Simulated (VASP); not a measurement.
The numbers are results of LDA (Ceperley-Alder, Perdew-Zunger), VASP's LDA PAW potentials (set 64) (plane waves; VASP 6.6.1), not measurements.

VASP input:

### INCAR
```
! general
SYSTEM  =  SiC
PREC    =  Accurate
ENCUT   =  620   ! plane-wave cut-off (eV)
LREAL   =  F   ! projection in real space or not
LASPH   =  T

! electronic loop
EDIFF   =  1E-6   ! SCF stop (eV)
NELM    =  100   ! most electronic steps
ALGO    =  Normal   ! blocked Davidson

! smearing
ISMEAR  =  0   ! Gaussian
SIGMA   =  0.05   ! width (eV)

! ions
IBRION  =  2
NSW     =  40   ! most ionic steps
ISIF    =  4   ! ions and shape, fixed volume
EDIFFG  =  -0.005   ! ionic stop

! output
LWAVE   =  F
LCHARG  =  F
```

KPOINTS:
```
Automatic mesh
0
Gamma
9 9 3
0 0 0
```

POSCAR:
```
SiC
1
    1.5146359092    -2.6234264307     0.0000000000
    1.5146359092     2.6234264307     0.0000000000
    0.0000000000     0.0000000000     9.9166091847
Si C
4 4
Direct
  0.0000000000   0.0000000000   0.0003197096
  0.0000000000   0.0000000000   0.5003197096
  0.6666670000   0.3333330000   0.7502771471
  0.3333330000   0.6666670000   0.2502771471
  0.0000000000   0.0000000000   0.8128590399
  0.0000000000   0.0000000000   0.3128590399
  0.6666670000   0.3333330000   0.5621741034
  0.3333330000   0.6666670000   0.0621741034
```

POTCAR, in this order: Si C (LDA.64 set). Program: vasp_std.

The resulting files:

### OSZICAR
```
       N       E                     dE             d eps       ncg     rms          rms(c)
DAV:   1     0.102328946519E+03    0.10233E+03   -0.16663E+04  1008   0.157E+03
DAV:   2    -0.671246587135E+02   -0.16945E+03   -0.16058E+03  1424   0.245E+02
DAV:   3    -0.751598143631E+02   -0.80352E+01   -0.79909E+01  1248   0.545E+01
DAV:   4    -0.752841726292E+02   -0.12436E+00   -0.12413E+00  1228   0.785E+00
DAV:   5    -0.752871720067E+02   -0.29994E-02   -0.29983E-02  1218   0.115E+00    0.192E+01
DAV:   6    -0.669504794194E+02    0.83367E+01   -0.27629E+01  1173   0.256E+01    0.872E+00
DAV:   7    -0.666141989580E+02    0.33628E+00   -0.20580E+00  1374   0.749E+00    0.347E+00
DAV:   8    -0.665436872028E+02    0.70512E-01   -0.12914E-01  1163   0.201E+00    0.971E-01
DAV:   9    -0.665359078336E+02    0.77794E-02   -0.14531E-02  1249   0.709E-01    0.162E-01
DAV:  10    -0.665359764351E+02   -0.68601E-04   -0.75982E-04  1193   0.174E-01    0.794E-02
DAV:  11    -0.665359830414E+02   -0.66063E-05   -0.26322E-05  1254   0.394E-02    0.228E-02
DAV:  12    -0.665359788125E+02    0.42289E-05   -0.63257E-06  1188   0.132E-02    0.854E-03
DAV:  13    -0.665359786056E+02    0.20693E-06   -0.13820E-06   799   0.591E-03
   1 F= -.66535979E+02 E0= -.66535979E+02  d E =-.665360E+02
       N       E                     dE             d eps       ncg     rms          rms(c)
DAV:   1    -0.665359905486E+02   -0.11736E-04   -0.71683E-03  1098   0.575E-01    0.389E-02
DAV:   2    -0.665359778151E+02    0.12734E-04   -0.21036E-04  1243   0.978E-02    0.189E-02
DAV:   3    -0.665359648600E+02    0.12955E-04   -0.20962E-05  1275   0.329E-02    0.691E-03
DAV:   4    -0.665359637683E+02    0.10917E-05   -0.82961E-06  1205   0.178E-02    0.352E-03
DAV:   5    -0.665359637721E+02   -0.37439E-08   -0.61274E-07   664   0.551E-03
   2 F= -.66535964E+02 E0= -.66535964E+02  d E =0.148335E-04
       N       E                     dE             d eps       ncg     rms          rms(c)
DAV:   1    -0.665360077845E+02   -0.44016E-04   -0.23402E-03  1088   0.329E-01    0.220E-02
DAV:   2    -0.665360033763E+02    0.44082E-05   -0.68614E-05  1233   0.559E-02    0.108E-02
DAV:   3    -0.665359990950E+02    0.42813E-05   -0.69528E-06  1246   0.189E-02    0.392E-03
DAV:   4    -0.665359987340E+02    0.36101E-06   -0.26482E-06   876   0.102E-02
   3 F= -.66535999E+02 E0= -.66535999E+02  d E =-.201284E-04
```

### OUTCAR
```
------------------------ aborting loop because EDIFF is reached ----------------------------------------
  FORCE on cell =-STRESS in cart. coord.  units (eV):
  Direction    XX          YY          ZZ          XY          YZ          ZX
  --------------------------------------------------------------------------------------
  Total        3.5486479      3.5486481      3.5647421      0.0000000      0.0000000      0.0000000
  in kB       72.1444880     72.1444925     72.4716851      0.0000000      0.0000000      0.0000000
  external PRESSURE =      72.2535552 kB  Pullay stress =       0.0000000 kB
  volume of cell :       78.81
      direct lattice vectors                 reciprocal lattice vectors
     1.514730709 -2.623590630  0.000000000     0.330091677 -0.190578513  0.000000000
     1.514730709  2.623590630  0.000000000     0.330091677  0.190578513  0.000000000
     0.000000000  0.000000000  9.915367951     0.000000000  0.000000000  0.100853544
  FREE ENERGIE OF THE ION-ELECTRON SYSTEM (eV)
  ---------------------------------------------------
  free  energy   TOTEN  =       -66.5359987340 eV

  energy  without entropy=      -66.5359987340  energy(sigma->0) =      -66.53599873

 reached required accuracy - stopping structural energy minimisation
```
(Selected blocks of OUTCAR.)

**CONTCAR**
```
SiC
   1.00000000000000
     1.5147307090032829   -2.6235906302756655    0.0000000000000000
     1.5147307090032829    2.6235906302756655    0.0000000000000000
     0.0000000000000000    0.0000000000000000    9.9153679509217749
  Si              C
     4     4
Direct
     0.0000000000000000    0.0000000000000000    0.0003188768689799
     0.0000000000000000    0.0000000000000000    0.5003188768689799
     0.6666669999999968    0.3333330000000032    0.7502366536960273
     0.3333330000000032    0.6666669999999968    0.2502366536960273
     0.0000000000000000    0.0000000000000000    0.8128605455142265
     0.0000000000000000    0.0000000000000000    0.3128605455142265
     0.6666669999999968    0.3333330000000032    0.5622139239207602
     0.3333330000000032    0.6666669999999968    0.0622139239207602
```

**OUTCAR**
```
 val. band max:        8.6961893686   @ k =   0.0000   0.0000   0.0000

 cond. band min:      10.9958327408   @ k =   0.4444   0.0000   0.0000


 Fermi energy:         8.9508880353

 k-point     1 :       0.0000    0.0000    0.0000
  band No.  band energies     occupation
      1      -7.0857      2.00000
      2      -5.8552      2.00000
      3      -5.8179      2.00000
      4      -3.2797      2.00000
      5      -0.2113      2.00000
      6       4.2498      2.00000
      7       4.2883      2.00000
      8       7.4918      2.00000
      9       7.4918      2.00000
     10       7.9589      2.00000
     11       7.9589      2.00000
     12       8.1067      2.00000
     13       8.1067      2.00000
     14       8.6438      2.00000
     15       8.6962      2.00000
     16       8.6962      2.00000
     17      14.1692      0.00000
     18      14.7356      0.00000
     19      15.3837      0.00000
     20      15.5831      0.00000
     21      15.8353      0.00000

 k-point     2 :       0.1111    0.0000    0.0000
  band No.  band energies     occupation
      1      -6.8626      2.00000
      2      -5.6391      2.00000
      3      -5.6007      2.00000
      4      -3.0910      2.00000
      5      -0.0036      2.00000
      6       4.3196      2.00000
      7       4.3641      2.00000
      8       6.3487      2.00000
      9       7.0378      2.00000
     10       7.0893      2.00000
     11       7.1900      2.00000
     12       7.7126      2.00000
     13       7.8030      2.00000
     14       7.9493      2.00000
     15       8.4983      2.00000
     16       8.6025      2.00000
     17      14.2582      0.00000
     18      14.9128      0.00000
     19      14.9706      0.00000
     20      15.6243      0.00000
     21      15.9147      0.00000

 k-point     3 :       0.2222    0.0000    0.0000
  band No.  band energies     occupation
      1      -6.2026      2.00000
      2      -5.0040      2.00000
      3      -4.9616      2.00000
...
```

The compound is SiC in the 4h structure. This cell is one point of a volume scan, at 0.97 of the reference volume. Symmetry was kept, so distortions that lower it aren't found. The band edges are the extremes on the k-mesh, which misses M (0.5 0 0), where 4H-SiC has its conduction band minimum, so the gap read from them is somewhat too wide.
